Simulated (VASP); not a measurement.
Input:

```
CELL_PARAMETERS angstrom
      0.00000     2.24141     2.24141
      2.24141     0.00000     2.24141
      2.24141     2.24141     0.00000
ATOMIC_POSITIONS crystal
  Nb 0.00000 0.00000 0.00000
  N  0.50000 0.50000 0.50000
```

Method: MS2 meta-GGA, VASP's PBE PAW potentials (set 64) (plane waves; VASP). Settings: 520 eV cut-off, 14×14×14 Γ-centred mesh, first-order Methfessel-Paxton smearing of 0.10 eV, potentials Nb_sv N.

Q: Give the stress tensor in GPa (positive for a compressed cell).

A: 
```
-16.71    0.00    0.00
  0.00  -16.71    0.00
  0.00    0.00  -16.71
```
The pressure is its mean diagonal, -16.71 GPa.

The compound is NbN in the rock salt structure, the cubic δ form, which competes with hexagonal ones. This cell is one point of a volume scan, at 1.06 of the reference volume. VASP warned that the highest band is occupied, so more bands are needed.
